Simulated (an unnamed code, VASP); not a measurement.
# Cross-check of AlPH2 (AlP(100) slab, H on both faces) between VASP and the unnamed code, part 2 of 2

One calculation is typed for both programs; each brings its own data sets. How far apart do they land? The cell is taken from a series of runs on this material, whose earlier steps may have relaxed, scaled, displaced or heated it; both programs get it as it stands.

VASP 6.6.1 and the unnamed code.

So far: Set-up; VASP: single point, PBE.

### Step 3. The unnamed code: single point, PBE

Level of this step: the unnamed code beside VASP: Kohn-Sham DFT, plane waves, PBE (unnamed code).

The unnamed code runs on its default PAW (the set named soft_2) files.

The same cell, functional, mesh and smearing now go to the unnamed code, which takes its cutoff from its data sets.

Input file input.yaml:

```yaml
crystal:
  lattice:
    - [11.58877, 0.0, 0.0]
    - [0.0, 11.58877, 0.0]
    - [0.0, 0.0, 15.8293]
  atoms:
    - { symbol: Al, position: [0.26542, 0.16781, 0.45244] }
    - { symbol: P, position: [0.26796, 0.33433, 0.3706] }
    - { symbol: Al, position: [0.10083, 0.33669, 0.62662] }
    - { symbol: P, position: [0.10318, 0.16805, 0.54036] }
    - { symbol: Al, position: [0.26675, 0.5018, 0.45224] }
    - { symbol: P, position: [0.26358, 0.66847, 0.36798] }
    - { symbol: Al, position: [0.10008, 0.66671, 0.62743] }
    - { symbol: P, position: [0.09837, 0.50059, 0.53959] }
    - { symbol: Al, position: [0.26592, 0.83328, 0.45234] }
    - { symbol: P, position: [0.26851, 0.0034, 0.36776] }
    - { symbol: Al, position: [0.10175, 0.00063, 0.62886] }
    - { symbol: P, position: [0.10453, 0.83765, 0.54062] }
    - { symbol: Al, position: [0.60035, 0.16857, 0.45365] }
    - { symbol: P, position: [0.59712, 0.33364, 0.36635] }
    - { symbol: Al, position: [0.43488, 0.33348, 0.62422] }
    - { symbol: P, position: [0.43495, 0.16929, 0.54145] }
    - { symbol: Al, position: [0.60081, 0.49892, 0.45362] }
    - { symbol: P, position: [0.59997, 0.66512, 0.36541] }
    - { symbol: Al, position: [0.43506, 0.66554, 0.6276] }
    - { symbol: P, position: [0.43524, 0.50246, 0.54004] }
    - { symbol: Al, position: [0.60012, 0.8337, 0.45403] }
    - { symbol: P, position: [0.60034, 0.00125, 0.36924] }
    - { symbol: Al, position: [0.43437, 0.00022, 0.6286] }
    - { symbol: P, position: [0.43044, 0.8361, 0.5386] }
    - { symbol: Al, position: [0.93402, 0.16842, 0.45267] }
    - { symbol: P, position: [0.9362, 0.33256, 0.36803] }
    - { symbol: Al, position: [0.76697, 0.33537, 0.626] }
    - { symbol: P, position: [0.76689, 0.16357, 0.54117] }
    - { symbol: Al, position: [0.93175, 0.50005, 0.45328] }
    - { symbol: P, position: [0.93004, 0.66915, 0.36752] }
    - { symbol: Al, position: [0.76665, 0.66405, 0.626] }
    - { symbol: P, position: [0.76558, 0.49995, 0.53931] }
    - { symbol: Al, position: [0.93172, 0.83585, 0.45345] }
    - { symbol: P, position: [0.92751, 0.99534, 0.36834] }
    - { symbol: Al, position: [0.76744, 0.00215, 0.62653] }
    - { symbol: P, position: [0.76502, 0.83342, 0.53928] }
    - { symbol: H, position: [0.36649, 0.33244, 0.31772] }
    - { symbol: H, position: [0.16743, 0.333, 0.31645] }
    - { symbol: H, position: [0.98907, 0.33241, 0.68597] }
    - { symbol: H, position: [0.21406, 0.33551, 0.68293] }
    - { symbol: H, position: [0.16768, 0.6681, 0.31542] }
    - { symbol: H, position: [0.36448, 0.66266, 0.31681] }
    - { symbol: H, position: [0.98933, 0.66682, 0.68359] }
    - { symbol: H, position: [0.21146, 0.66259, 0.68262] }
    - { symbol: H, position: [0.16596, 0.99842, 0.31684] }
    - { symbol: H, position: [0.36603, 0.00153, 0.31708] }
    - { symbol: H, position: [0.2149, 0.99821, 0.68477] }
    - { symbol: H, position: [0.98684, 0.00195, 0.68476] }
    - { symbol: H, position: [0.50211, 0.33366, 0.3172] }
    - { symbol: H, position: [0.70211, 0.33387, 0.317] }
    - { symbol: H, position: [0.32115, 0.33043, 0.68394] }
    - { symbol: H, position: [0.54672, 0.33321, 0.68415] }
    - { symbol: H, position: [0.69824, 0.66763, 0.31693] }
    - { symbol: H, position: [0.49962, 0.66774, 0.31866] }
    - { symbol: H, position: [0.54366, 0.66604, 0.68225] }
    - { symbol: H, position: [0.32015, 0.66514, 0.68416] }
    - { symbol: H, position: [0.50142, 0.00247, 0.31502] }
    - { symbol: H, position: [0.69923, 0.99878, 0.31557] }
    - { symbol: H, position: [0.545, 0.99946, 0.68363] }
    - { symbol: H, position: [0.32016, 0.99882, 0.68515] }
    - { symbol: H, position: [0.83121, 0.33737, 0.31709] }
    - { symbol: H, position: [0.03391, 0.33479, 0.31771] }
    - { symbol: H, position: [0.65657, 0.33253, 0.68305] }
    - { symbol: H, position: [0.88014, 0.33149, 0.68165] }
    - { symbol: H, position: [0.83387, 0.66688, 0.31838] }
    - { symbol: H, position: [0.03146, 0.66758, 0.31364] }
    - { symbol: H, position: [0.65813, 0.6651, 0.68403] }
    - { symbol: H, position: [0.87714, 0.66457, 0.684] }
    - { symbol: H, position: [0.03345, 0.0002, 0.3134] }
    - { symbol: H, position: [0.83339, 0.00029, 0.31516] }
    - { symbol: H, position: [0.87986, 0.99874, 0.68447] }
    - { symbol: H, position: [0.65606, 0.00057, 0.68447] }
kpoints:
  mp_grid: { grid: [1, 1, 1] }
hamiltonian:
  xc: pbe
scf:
  occupations: { method: fermi_dirac, width: 0.025 }
output:
  forces: true
  populations: intrinsic
  dos:
    method: { smearing: { sigma: 0.08 } }
    de: 0.1
    projected:
      site_lists:
        Al: [Al]
        H: [H]
        P: [P]
        slab: [0, 1, 2, 3, 4, 5, 6, 7, 8, 9, 10, 11, 12, 13, 14, 15, 16, 17, 18, 19, 20, 21, 22, 23, 24, 25, 26, 27, 28, 29, 30, 31, 32, 33, 34, 35]
        hydrogen: [36, 37, 38, 39, 40, 41, 42, 43, 44, 45, 46, 47, 48, 49, 50, 51, 52, 53, 54, 55, 56, 57, 58, 59, 60, 61, 62, 63, 64, 65, 66, 67, 68, 69, 70, 71]
  eigenvalues: true
  write_density: true
  write_potential: true
  volumetric_format: npy
```

Command:

```bash
$ dft run input.yaml --threads 4 --pin off --max-ram 8192MiB --backend cpu --events-out ev --progress --plain --runs-dir out
```

Numbers of over 12 decimals in the logs are rounded to 6 here.

The log of the run:

```text
Engine: dft, aarch64-unknown-linux-gnu
Pseudopotentials: kind: paw
Pseudopotential: Al, paw, valence charge 3, recommended cutoff 420 eV (normal), Al.paw
Pseudopotential: P, paw, valence charge 5, recommended cutoff 420 eV (normal), P.paw
Pseudopotential: H, paw, valence charge 1, recommended cutoff 420 eV (normal), H.paw
Functional definition: PBE
  parameter kappa = 0.804
  parameter beta = 0.066725
  exchange = pbe_x(kappa = kappa, mu = beta*pi^2/3)
  correlation = pbe_c(beta = beta)
Crystal: 72 atoms, lattice volume = 2125.869 Å³
Basis set: ecut = 420 eV, 41605 PW (Γ), exchange–correlation on 160×160×216 points (8 copies of the dense FFT grid, shifted against one another)
Bands: 162, of which v1, the nominal top of the filled ones, is band 90 counted from 1 (89 counted from 0)
Symmetry: 1 space group operations
Space group: P1 (ITA 1), of the structure as read, at distance tolerance 1.3e-4 Å
k-points: 1
Non-local potential: Al, projectors of the file, l = 0: 2, l = 1: 2, l = 2: 1
Non-local potential: P, projectors of the file, l = 0: 2, l = 1: 2, l = 2: 2
Non-local potential: H, projectors of the file, l = 0: 2, l = 1: 1
PAW form: soft (Blöchl's): semilocal exchange-correlation on the pseudo side does not see the compensation charge
PAW one-centre angular grid: Al, 110 points (default); XC on 64 Gauss nodes
PAW one-centre angular grid: P, 110 points (default); XC on 64 Gauss nodes
PAW one-centre angular grid: H, 110 points (default); XC on 64 Gauss nodes
Initial density: superposition of atomic densities (neutral atoms: chi_scale 0, normalization atom), corrected by the library's trained network
Initial wavefunctions: pseudopotential atomic-orbital guess
Functional: x = pbe(κ = 0.804, μ = 0.219515), c = pbe(β = 0.066725)
SCF iter   1: F=—  HF=-23843.238678 eV  |F-HF|=—  |Δ(HF+E_count)|=         —  Δρ=6.31e-3  dr2=5.32e0  ethr=1.77e-3  ⟨swp⟩=10.0  Hψ=1058  notcnv=0  defer=21
preconditioner: auto → LDOS  [insulator: Δε(μ)=0.072 eV  Ē_g=9.313 eV  σ=0.025 eV  W_gap=0.61  n_scr=220 (ndim 8)  ℏωp=10.8 eV  f_vac=0.467  D(μ)=29.57/eV (n_scr^D=134)  ε∞_Penn≈2.3  β→1.0]
SCF iter   2: F=—  HF=-23843.485155 eV  |F-HF|=—  |Δ(HF+E_count)|=   2.46e-1  Δρ=8.91e-3  dr2=6.51e0  ethr=1.77e-3  ⟨swp⟩=2.0  Hψ=209  notcnv=0  defer=55
preconditioner: auto → Resta (q_TF=auto, 1.808 Å⁻¹)  ε∞=2.4  [insulator: Δε(μ)=0.358 eV  Ē_g=9.260 eV  σ=0.025 eV  W_gap=1.00  n_scr=220 (ndim 8)  ℏωp=10.8 eV  f_vac=0.474  D(μ)=0.16/eV (n_scr^D=0)  ε∞_Penn≈2.4  vacuum switching on, ρ_ref=6.2e-3 e/Å³  β→0.5]
SCF iter   3: F=—  HF=-23843.611285 eV  |F-HF|=—  |Δ(HF+E_count)|=   1.26e-1  Δρ=9.99e-3  dr2=1.39e1  ethr=1.77e-3  ⟨swp⟩=2.0  Hψ=140  notcnv=0  defer=55
SCF iter   4: F=—  HF=-23843.038947 eV  |F-HF|=—  |Δ(HF+E_count)|=   5.72e-1  Δρ=3.19e-3  dr2=8.81e-1  ethr=1.77e-3  ⟨swp⟩=1.0  Hψ=187  notcnv=0  defer=49
SCF iter   5: F=—  HF=-23843.051058 eV  |F-HF|=—  |Δ(HF+E_count)|=   1.21e-2  Δρ=3.78e-3  dr2=1.21e0  ethr=4.90e-4  ⟨swp⟩=3.0  Hψ=120  notcnv=0  defer=53
SCF iter   6: F=—  HF=-23843.018619 eV  |F-HF|=—  |Δ(HF+E_count)|=   3.24e-2  Δρ=3.15e-3  dr2=8.15e-1  ethr=4.90e-4  ⟨swp⟩=1.0  Hψ=109  notcnv=0  defer=53
SCF iter   7: F=—  HF=-23843.044668 eV  |F-HF|=—  |Δ(HF+E_count)|=   2.60e-2  Δρ=3.17e-3  dr2=8.50e-1  ethr=4.53e-4  ⟨swp⟩=1.0  Hψ=109  notcnv=0  defer=53
SCF iter   8: F=—  HF=-23843.013030 eV  |F-HF|=—  |Δ(HF+E_count)|=   3.16e-2  Δρ=1.39e-3  dr2=1.68e-1  ethr=4.53e-4  ⟨swp⟩=2.0  Hψ=188  notcnv=0  defer=53
SCF iter   9: F=—  HF=-23843.009073 eV  |F-HF|=—  |Δ(HF+E_count)|=   3.96e-3  Δρ=2.33e-4  dr2=3.94e-3  ethr=9.34e-5  ⟨swp⟩=2.0  Hψ=114  notcnv=0  defer=55
SCF iter  10: F=—  HF=-23843.009205 eV  |F-HF|=—  |Δ(HF+E_count)|=   1.33e-4  Δρ=3.41e-4  dr2=1.02e-2  ethr=2.19e-6  ⟨swp⟩=2.0  Hψ=121  notcnv=0  defer=55
SCF iter  11: F=—  HF=-23843.008998 eV  |F-HF|=—  |Δ(HF+E_count)|=   2.07e-4  Δρ=3.85e-5  dr2=1.48e-4  ethr=2.19e-6  ⟨swp⟩=1.0  Hψ=107  notcnv=0  defer=55
SCF iter  12: F=—  HF=-23843.009009 eV  |F-HF|=—  |Δ(HF+E_count)|=   1.10e-5  Δρ=6.96e-5  dr2=4.24e-4  ethr=8.21e-8  ⟨swp⟩=3.0  Hψ=176  notcnv=0  defer=55
SCF iter  13: F=—  HF=-23843.009000 eV  |F-HF|=—  |Δ(HF+E_count)|=   8.95e-6  Δρ=4.00e-5  dr2=1.42e-4  ethr=8.21e-8  ⟨swp⟩=1.0  Hψ=107  notcnv=0  defer=55
SCF iter  14: F=—  HF=-23843.008995 eV  |F-HF|=—  |Δ(HF+E_count)|=   5.22e-6  Δρ=1.93e-5  dr2=3.35e-5  ethr=7.89e-8  ⟨swp⟩=1.0  Hψ=107  notcnv=0  defer=55
SCF iter  15: F=—  HF=-23843.009390 eV  |F-HF|=—  |Δ(HF+E_count)|=   3.95e-4  Δρ=6.45e-6  dr2=3.54e-6  ethr=1.86e-8  ⟨swp⟩=1.0  Hψ=107  notcnv=0  defer=55
SCF iter  16: F=—  HF=-23843.009390 eV  |F-HF|=—  |Δ(HF+E_count)|=   1.61e-7  Δρ=7.29e-6  dr2=4.62e-6  ethr=1.96e-9  ⟨swp⟩=1.0  Hψ=107  notcnv=0  defer=55
SCF iter  17: F=—  HF=-23843.009390 eV  |F-HF|=—  |Δ(HF+E_count)|=   3.79e-8  Δρ=4.50e-6  dr2=1.73e-6  ethr=1.96e-9  ⟨swp⟩=1.0  Hψ=107  notcnv=0  defer=55
[...]
SCF converged after 19 iterations
Free energy (F): -23843.009390 eV
Harris-Foulkes:  -23843.009390 eV  (|F-HF|=5.37e-8)
Internal energy: -23842.923732 eV  (E = F + TS)
E sigma→0 (E₀):  -23842.966561 eV
Entropy (-TS):   -0.085658 eV (-1.190 meV/atom)
Fermi energy:    0.745917 eV
--- Per-component energies (eV) ---
  E_band       = -1068.074040
  E_kinetic    = 2201.634499
  E_local      = -21348.039944  (includes V_loc(G=0)·N_el)
  E_nonlocal   = 868.439702
  E_hartree    = 9737.735228
  E_xc         = -2149.063153
  E_vxc        = -2033.962022  (∫ρ·V_xc dr)
  E_paw        = -18687.373004  (= ΣΔE_a)
  E_vpaw       = -231.572994  (= ΣTr[D̂ρ^β])
  E_aug_tail   = -0.044040  (compensation charges beyond the density's cutoff)
  E_ewald      = 5533.786980
  E_smearing   = -0.085658  (= −TS)
  E_closure    = -0.000000  (closes the sum)
  Σ components = -23843.009390   (vs F -23843.009390, Δ=0.00e0)
--- Forces (eV/Å), atoms counted from 1 ---
  atom   1  Al     0.40775178    -0.07395375     1.02992168
  atom   2  P     -0.40500610     0.02866161    -0.12587714
  atom   3  Al    -0.20854636    -0.19497292     0.14965648
  atom   4  P     -0.39562987    -0.05081718    -0.78066248
  atom   5  Al    -0.04632267     0.08755587     1.04203874
  atom   6  P      0.70043910    -0.19119452     0.68188025
  atom   7  Al    -0.04561705     0.19005379    -0.28852926
  atom   8  P      0.10541344     0.18116928    -1.02664377
  atom   9  Al     0.15788204     0.46353481     0.58962481
  atom  10  P     -0.78330909    -0.41658519     0.81102743
  atom  11  Al    -0.16509662     0.21259922     0.02315265
  atom  12  P     -0.67152674    -0.42287634    -0.96146633
  atom  13  Al     0.01546510     0.02247099     0.72706895
  atom  14  P      1.70004065     0.02018949     1.48783537
  atom  15  Al    -0.06319477     0.27988742     0.63461278
  atom  16  P     -0.23734444    -0.49809923    -1.29017892
  atom  17  Al    -0.17395427     0.06493385     0.38861237
  atom  18  P     -0.02962606     0.19808457     2.07514909
  atom  19  Al    -0.78035093     0.47286844    -0.14904900
  atom  20  P     -0.27600100    -0.18342224    -1.12192685
  atom  21  Al    -0.28847185    -0.22129983     0.44602403
  atom  22  P     -0.07709091    -0.09616968     0.09825250
  atom  23  Al    -0.40587081     0.06084311    -0.26872661
  atom  24  P      0.30404625    -0.34775234    -0.62222403
[...]
atom  65  H     -0.78087204     0.00580182    -1.09370837
  atom  66  H     -0.73212496     0.00400391     0.01009005
  atom  67  H      0.12915863    -0.00870270     0.23278210
  atom  68  H     -0.26487035    -0.03643367     0.06946895
  atom  69  H     -1.12439027    -0.11446061     0.42481694
  atom  70  H     -0.41806266    -0.00854238    -0.73748835
  atom  71  H     -0.37368082    -0.01171520     0.06154538
  atom  72  H      0.32536056     0.02291060     0.13579809
  max |Σ_I F_I| component: 2.09e-5 eV/Å
--- Band table (eV) ---
  k-point 0: bands = [... 86 lower, -1.1424, 0.6124, 0.6886, 0.7398, 0.7423, 1.1124, 1.1827, 1.1969, ... 68 higher]
--- intrinsic populations: 72 sites ---
  site symbol       q [e]
     0     Al      2.7039
     1      P      4.9808
     2     Al      2.5870
     3      P      5.4067
     4     Al      2.7082
     5      P      4.9720
     6     Al      2.5872
     7      P      5.4120
     8     Al      2.7044
     9      P      4.9839
    10     Al      2.5933
    11      P      5.4025
    12     Al      2.7048
    13      P      4.9844
    14     Al      2.6156
    15      P      5.4080
    16     Al      2.6953
    17      P      4.9780
    18     Al      2.5912
    19      P      5.4075
    20     Al      2.7042
    21      P      4.9798
    22     Al      2.5790
    23      P      5.4149
[...]
64      H      1.0086
    65      H      1.0124
    66      H      1.1574
    67      H      1.1523
    68      H      1.0205
    69      H      1.0042
    70      H      1.1410
    71      H      1.1451
  spilling = -0.000000 (of n_electrons = 180.000000)
```

The job ended after 14 s (4 threads of Arm Neoverse V2, shared host; peak memory 1.5 GiB).

### Step 4. Differences

Known differences besides the potentials themselves: the cutoff is 420 eV in the unnamed code and 400 eV in VASP (PREC = Accurate, projectors in real space). Total energies have different zeros and are not compared.

Forces on 10 of the 72 atoms, those with the largest forces and the largest differences (eV/Å; atoms numbered as in POSCAR):

```
atom         unnamed x, y, z            VASP x, y, z
 P25     1.700, 0.020, 1.488     1.702, 0.020, 1.471
 P26  -0.237, -0.498, -1.290  -0.237, -0.496, -1.286
 P27    -0.030, 0.198, 2.075    -0.031, 0.198, 2.057
 P32    0.107, 0.727, -1.239    0.107, 0.725, -1.235
 P33    1.611, -0.172, 1.096    1.612, -0.172, 1.076
 P35     1.867, 0.924, 0.046     1.869, 0.923, 0.027
 H45    0.340, 0.094, -0.265    0.367, 0.095, -0.251
 H49  -1.079, -0.010, -1.281  -1.054, -0.010, -1.269
 H50  -0.411, -0.004, -0.236  -0.441, -0.004, -0.223
 H61   0.580, -0.104, -0.073   0.611, -0.105, -0.060
```

The forces differ by 9.7 meV/Å r.m.s., which is 1.9 % of the r.m.s. force of 0.517 eV/Å (both taken over all components). Where the cell holds vacuum, a pressure given here is an average over it and none of the material.

### Step 5. Outcome

* r.m.s. force difference (single point, PBE): 1.9 % of the r.m.s. force

In words: The r.m.s. force difference is 1.9 % of the r.m.s. force (single point, PBE), within the 3 % picked in this series as the mark of a large difference. Such differences can come from data sets, numerical settings and the points named under the comparisons, not from the functional's error against experiment.

[Lines on the potential files, build, host, timing and source positions are cut from VASP's logs without a mark.]

[Logs are printed without paths, hosts, clocks, repeated set-up lines and the standing remarks that a program may print on its own settings, such as how far it seeks lower states.]

[Hosts, paths, dates, database ids (printed as entryN), source tags and the programs' standing remarks are cut or masked in the printed files.]

[VASP runs that did not converge can be left out without a line of their own.]
